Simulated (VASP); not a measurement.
Input of a VASP 6.6.1 run:

File INCAR:

```
PREC = Accurate
ENCUT = 520
EDIFF = 1E-7
ISMEAR = 0
SIGMA = 0.05
LREAL = Auto
LASPH = T
NELM = 80
ALGO = Normal
ISIF = 2
LWAVE = F
LCHARG = F
NBANDS = 163
```

KPOINTS

```
regular mesh
0
Gamma
  1 1 1
```

File POSCAR:

```
Si
1.0
   10.8600000000      0.0000000000      0.0000000000
    0.0000000000     10.8600000000      0.0000000000
    0.0000000000      0.0000000000     10.8600000000
Si
63
Direct
    0.4995655617      0.0000976980     -0.0008593923
    0.6237442910      0.1232414365      0.1256452118
    0.7495916206      0.2501340700     -0.0001590239
    0.8747841621      0.3744742173      0.1245207182
    0.7503160221      0.0000500921      0.2498173112
    0.8749197974      0.1247979742      0.3744476980
    0.0003601289     -0.0006169429     -0.0000912523
    0.1262697053      0.1260676796      0.1258019337
    0.2503788214      0.2493203499     -0.0007652855
    0.3736115101      0.3735401473      0.1256755064
    0.5003926335      0.4994239411     -0.0001364641
    0.6248771639      0.6245156538      0.1245234807
    0.7502825046      0.7494725599     -0.0007547882
    0.8751441989      0.8749666667      0.1244967772
    0.2501585635     -0.0002606814      0.2498662063
    0.4997410681      0.2493832413      0.2497849908
    0.6237489871      0.3734650092      0.3760437385
    0.7494506446      0.4991254144      0.2489151013
    0.8749191529      0.6247772560      0.3741922652
    0.4994950276      0.0000272560      0.4991396869
    0.6236830571      0.1261124309      0.6231661142
    0.7503816759      0.2493413444      0.4991363720
    0.8750881215      0.3746334254      0.6241854512
    0.7494139963     -0.0009279006      0.7489953959
    0.8749552486      0.1247743094      0.8742404236
   -0.0002617864      0.4999069061     -0.0007141805
    0.1251484346      0.6248130755      0.1245725599
    0.2494696133      0.7500437385     -0.0001202578
    0.3763110497      0.8758814917      0.1256119705
   -0.0003877532      0.2494382136      0.2498356354
    0.1263621547      0.3733097606      0.3732448435
    0.2503144567      0.5000576427      0.2498762431
    0.3749505525      0.6247828729      0.3745239411
    0.4996188766      0.7493537753      0.2497498158
    0.6235730203      0.8760493554      0.3730937385
   -0.0005821363      0.0001348066      0.4991658379
    0.1262337937      0.1231453959      0.6232006446
    0.2504372928      0.2492099448      0.4992437385
    0.3764758748      0.3733500000      0.6231355433
    0.4995911602      0.5001532228      0.4991367403
    0.6248450276      0.6248640884      0.6242418969
    0.7494895948      0.7500988029      0.4999126151
    0.8746940147      0.8748148250      0.6242104972
    0.2502010129     -0.0000024862      0.7500380295
    0.3749190608      0.1247605893      0.8745586556
    0.4996511971      0.2494053407      0.7499535912
    0.6248011971      0.3745424494      0.8748267956
    0.7500833333      0.4998593923      0.7496777164
    0.8749930939      0.6247330571      0.8743797422
    0.0004748619      0.7502971455      0.2488288214
    0.1260335175      0.8758667587      0.3761534991
    0.0003219153      0.4993706262      0.4998922652
    0.1250948435      0.6244776243      0.6242740331
    0.2502671271      0.7492642726      0.4991584715
    0.3733595764      0.8760366483      0.6231887661
    0.0004704420      0.2503893186      0.7489103131
    0.1251861878      0.3744530387      0.8744988029
    0.2493912523      0.4991124309      0.7490077348
    0.3749778085      0.6248247698      0.8742465009
    0.5005835175      0.7503534991      0.7488798343
    0.6248213628      0.8748350829      0.8744628913
   -0.0002233886      0.7496034991      0.7496220074
    0.1250130755      0.8748243094      0.8748752302
```

Potentials or basis: VASP PAW LDA potentials, release 64 (Si).

Run with:

```console
$ cat potpaw_LDA.64/Si/POTCAR > POTCAR
$ mpirun -np 1 vasp_gam > vasp.out
```

Q: Estimate the largest force.

A: 0.012 eV/Å.

Q: What does it give for the band gap on the k mesh?

A: Zero (filled and empty bands touch).

Forces on the atoms (eV/Å):
```
Si  -0.002 -0.005 -0.006
Si   0.001  0.003  0.001
Si  -0.009  0.000  0.005
Si   0.001  0.007  0.003
Si   0.005 -0.003 -0.001
Si   0.002 -0.004  0.001
Si   0.001 -0.005  0.000
Si  -0.001  0.005  0.002
Si  -0.001 -0.001  0.002
Si  -0.001 -0.002  0.004
Si   0.005 -0.007 -0.001
Si  -0.002  0.005  0.006
Si  -0.005  0.001  0.004
Si  -0.003  0.001  0.007
Si   0.001 -0.001 -0.001
Si  -0.004  0.003  0.000
Si  -0.005 -0.002 -0.003
Si  -0.002  0.000 -0.003
Si   0.002 -0.002  0.000
Si  -0.001  0.011  0.002
Si  -0.007  0.005 -0.002
Si  -0.002 -0.001  0.005
Si   0.002  0.002  0.001
Si   0.000  0.000  0.000
Si   0.003 -0.003  0.002
Si  -0.002  0.000 -0.004
Si  -0.001  0.003  0.007
Si  -0.007  0.002  0.000
Si   0.005  0.003  0.004
Si   0.004 -0.005  0.000
Si  -0.005  0.007 -0.007
Si   0.003  0.000  0.001
Si   0.002 -0.003 -0.005
Si   0.004 -0.006 -0.001
Si   0.004 -0.004 -0.005
Si  -0.001 -0.003 -0.002
Si   0.000  0.007  0.000
Si  -0.002 -0.007 -0.005
Si  -0.002  0.007  0.003
Si  -0.001  0.000 -0.001
Si  -0.003  0.003  0.002
Si  -0.005  0.004 -0.004
Si   0.001  0.003  0.000
Si   0.005 -0.001  0.005
Si   0.004 -0.002  0.000
Si   0.005 -0.007 -0.002
Si   0.001  0.010 -0.003
Si   0.001 -0.005 -0.003
Si   0.001 -0.005  0.002
Si   0.000 -0.004 -0.001
Si   0.004  0.005 -0.006
Si   0.006 -0.008  0.001
Si   0.000  0.000  0.002
Si   0.000 -0.002  0.007
Si  -0.001  0.000 -0.003
Si   0.005 -0.003  0.000
Si  -0.005  0.007 -0.003
Si   0.000  0.001 -0.002
Si   0.001 -0.005  0.001
Si  -0.001 -0.005  0.001
Si  -0.002  0.005  0.001
Si   0.004 -0.004 -0.004
Si   0.003  0.004 -0.005
```

Caveat: the k points lie up to 0.58 Å⁻¹ apart.

The LDA single point behind this (63 atoms in its input) took 3.8 min of wall time on one MPI rank of Intel Xeon 6975P-C (Granite Rapids). The host was shared, so the time is rough.
